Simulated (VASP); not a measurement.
Level of theory: PBE GGA, VASP's PBE PAW potentials (set 64) (plane waves; VASP).

The input files of a VASP run:

### KPOINTS
```
Automatic mesh
0
G
14 14 14
```

**POSCAR**
```
TaC
1
    0.0000000000     2.1721094447     2.2392880874
    2.1721094447     0.0000000000     2.2392880874
    2.1721094447     2.1721094447     0.0000000000
Ta C
1 1
Direct
  0.0000000000   0.0000000000   0.0000000000
  0.5000000000   0.5000000000   0.5000000000
```

### INCAR
```
SYSTEM = TaC
PREC = Accurate; ENCUT = 600; LREAL = F
LASPH = T
EDIFF = 1E-7; NELM = 100; ALGO = Normal
LMAXMIX = 6
ISMEAR = 1; SIGMA = 0.1
GGA = PE
ISIF = 2
LWAVE = F; LCHARG = F
```

POTCAR, in this order: Ta_pv C (PBE.64 set). Program: vasp_std.

What VASP printed:

File OUTCAR:
```
 ion  position               nearest neighbor table
   1  0.000  0.000  0.000-   2 2.17   2 2.17   2 2.17   2 2.17   2 2.24   2 2.24
   2  0.500  0.500  0.500-   1 2.17   1 2.17   1 2.17   1 2.17   1 2.24   1 2.24
  LATTYP: Found a body centered tetragonal cell.
 ALAT       =     3.0718266357
 C/A-ratio  =     1.4579521262
 Subroutine PRICEL returns:
 Original cell was already a primitive cell.
 Subroutine GETGRP returns: Found 16 space group operations
The static configuration has the point symmetry D_4h.
The dynamic configuration has the point symmetry D_4h.
 Subroutine INISYM returns: Found 16 space group operations
 Subroutine IBZKPT returns following result:
 Found    244 irreducible k-points:

 Following reciprocal coordinates:
            Coordinates               Weight
  0.000000  0.000000  0.000000      1.000000
  0.071429  0.000000  0.000000      8.000000
  0.142857  0.000000  0.000000      8.000000
  0.214286  0.000000  0.000000      8.000000
  0.285714  0.000000  0.000000      8.000000
  0.357143  0.000000  0.000000      8.000000
  0.428571  0.000000  0.000000      8.000000
  0.500000  0.000000  0.000000      4.000000
...
```

**OSZICAR**
```
       N       E                     dE             d eps       ncg     rms          rms(c)
DAV:   1     0.856842456579E+02    0.85684E+02   -0.90103E+03  5368   0.150E+03
DAV:   2    -0.220853979441E+02   -0.10777E+03   -0.10351E+03  6227   0.341E+02
DAV:   3    -0.255087012601E+02   -0.34233E+01   -0.33459E+01  6846   0.536E+01
DAV:   4    -0.255549538151E+02   -0.46253E-01   -0.45868E-01  6269   0.577E+00
DAV:   5    -0.255556638824E+02   -0.71007E-03   -0.70975E-03  6763   0.576E-01    0.276E+01
DAV:   6    -0.221516474515E+02    0.34040E+01   -0.15296E+01  5814   0.322E+01    0.109E+01
DAV:   7    -0.221071425626E+02    0.44505E-01   -0.29108E-01  5967   0.514E+00    0.642E+00
DAV:   8    -0.220831628441E+02    0.23980E-01   -0.52277E-02  5854   0.223E+00    0.372E-01
DAV:   9    -0.220822216429E+02    0.94120E-03   -0.79521E-03  6135   0.607E-01    0.177E-01
DAV:  10    -0.220820592515E+02    0.16239E-03   -0.12049E-03  5987   0.348E-01    0.282E-02
DAV:  11    -0.220820495068E+02    0.97448E-05   -0.43638E-05  6195   0.766E-02    0.175E-02
DAV:  12    -0.220820475587E+02    0.19481E-05   -0.41904E-06  6391   0.229E-02    0.589E-03
DAV:  13    -0.220820472864E+02    0.27232E-06   -0.11730E-07  3480   0.431E-03    0.114E-03
DAV:  14    -0.220820472912E+02   -0.48171E-08   -0.10192E-08  2906   0.146E-03
   1 F= -.22082047E+02 E0= -.22081997E+02  d E =-.150254E-03
```

OUTCAR:
```
------------------------ aborting loop because EDIFF is reached ----------------------------------------
  FORCE on cell =-STRESS in cart. coord.  units (eV):
  Direction    XX          YY          ZZ          XY          YZ          ZX
  --------------------------------------------------------------------------------------
  Total        3.9912697      3.9912697      1.1802125      0.0000000      0.0000000      0.0000000
  in kB      302.6343922    302.6343922     89.4885356      0.0000000      0.0000000      0.0000000
  external PRESSURE =     231.5857733 kB  Pullay stress =       0.0000000 kB
  volume of cell :       21.13
      direct lattice vectors                 reciprocal lattice vectors
     0.000000000  2.172109445  2.239288087    -0.230190979  0.230190979  0.223285250
     2.172109445  0.000000000  2.239288087     0.230190979 -0.230190979  0.223285250
     2.172109445  2.172109445  0.000000000     0.230190979  0.230190979 -0.223285250
  FREE ENERGIE OF THE ION-ELECTRON SYSTEM (eV)
  ---------------------------------------------------
  free  energy   TOTEN  =       -22.0820472912 eV

  energy  without entropy=      -22.0818970369  energy(sigma->0) =      -22.08199721
```
(Selected blocks of OUTCAR.)

The compound is TaC in the rock salt structure. This cell was strained or had an atom moved on purpose. The electron count is odd and the run is not spin-polarised, which forces a metal.
